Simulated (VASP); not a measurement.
Here is the system:

```
CELL_PARAMETERS angstrom
      2.25247    -3.90140     0.00000
      2.25247     3.90140     0.00000
      0.00000     0.00000     5.05026
ATOMIC_POSITIONS crystal
  Se 0.00000 0.21987 0.66667
  Se 0.78653 0.77372 0.00000
  Se 0.21987 0.00000 0.33333
```

Level of theory: PBE GGA, VASP's PBE PAW potentials (set 64) (plane waves; VASP). Settings: 480 eV cut-off, 6×6×6 Γ-centred mesh, Gaussian smearing of 0.050 eV, potentials Se.

Without a dispersion term in the relaxation, distances and binding between the weakly bound layers, chains or molecules are unreliable, and so is what depends on them.

Question: Predict the energy per atom (σ→0), largest force.

Answer: 
```json
{
 "energy per atom (σ→0)": "-3.502 eV/atom",
 "largest_force": "0.169 eV/Å"
}
```

Total energies compare only between runs with the same potentials, cut-off and functional.

The compound is Se in the trig structure. This cell was strained or had an atom moved on purpose.
